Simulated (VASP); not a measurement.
VASP runs on Fe$_{3}$PdN (space group Pm-3m) share one base input (PBEsol GGA, plane waves, VASP's PBE PAW potentials (set 64)) and change the settings named in each case.

File KPOINTS:
```
Automatic mesh
0
gamma
6 6 6
```

POSCAR:
```
Fe3PdN
1
    3.8502300000     0.0000000000     0.0000000000
    0.0000000000     3.8502300000     0.0000000000
    0.0000000000     0.0000000000     3.8502300000
Fe Pd N
3 1 1
Direct
  0.5000000000   0.0000000000   0.5000000000
  0.0000000000   0.5000000000   0.5000000000
  0.5000000000   0.5000000000   0.0000000000
  0.0000000000   0.0000000000   0.0000000000
  0.5000000000   0.5000000000   0.5000000000
```

INCAR:
```
SYSTEM = Fe3PdN
PREC = Accurate; ENCUT = 400; LREAL = .FALSE.
LASPH = .TRUE.
EDIFF = 1E-6; NELM = 100; ALGO = Normal
LMAXMIX = 4
ISMEAR = -1; SIGMA = 0.05
GGA = PS
ISPIN = 2
ISIF = 2
LWAVE = .FALSE.; LCHARG = .FALSE.; LORBIT = 11
```

POTCAR, in this order: Fe Pd N (PBE.64 set). Program: vasp_std. The INCAR's line for the spin-polarised start is left out here.

```tsv
change	E(σ→0) (eV/atom)	pressure (GPa)	moment (μB)	−TS (eV)
base run	-8.4259	-9.74	8.12	-0.0380
GGA removed, POTCAR Fe Pd N (LDA.64 set)	-8.7817	(withheld)	(withheld)	(withheld)
KPOINTS 2×2×2 Γ-centred mesh	-8.3451	-7.37	8.99	-0.0432
LDAU = .TRUE., LDAUJ = 0 0 0, LDAUL = 2 -1 -1, LDAUTYPE = 2, LDAUU = 5.0 0 0	-6.2383	(withheld)	(withheld)	(withheld)
```

What belongs in the gaps?

- LDAU = .TRUE., LDAUJ = 0 0 0, LDAUL = 2 -1 -1, LDAUTYPE = 2, LDAUU = 5.0 0 0, pressure (GPa): 1.78
- LDAU = .TRUE., LDAUJ = 0 0 0, LDAUL = 2 -1 -1, LDAUTYPE = 2, LDAUU = 5.0 0 0, moment (μB): 9.47
- LDAU = .TRUE., LDAUJ = 0 0 0, LDAUL = 2 -1 -1, LDAUTYPE = 2, LDAUU = 5.0 0 0, −TS (eV): -0.0396
- GGA removed, POTCAR Fe Pd N (LDA.64 set), pressure (GPa): -17.94
- GGA removed, POTCAR Fe Pd N (LDA.64 set), moment (μB): 7.75
- GGA removed, POTCAR Fe Pd N (LDA.64 set), −TS (eV): -0.0454

Energies of different potentials or functionals have different zeros.  The run has a spin-polarised start. Other spin orders were not tried in this run. At 400 eV the pressure can carry a Pulay error.

Left out are runs that ran out of time, are held back, or changed the cell or the kind of run, fixed moments of cells without a moment, rows past the twelfth, gaps on odd meshes, pressures of charged cells and columns that move by less than the noise.

The structure comes from a computed database's Fe3PdN entry (Pm-3m); how it stands against other phases isn't given here. The cell was not relaxed at this level.
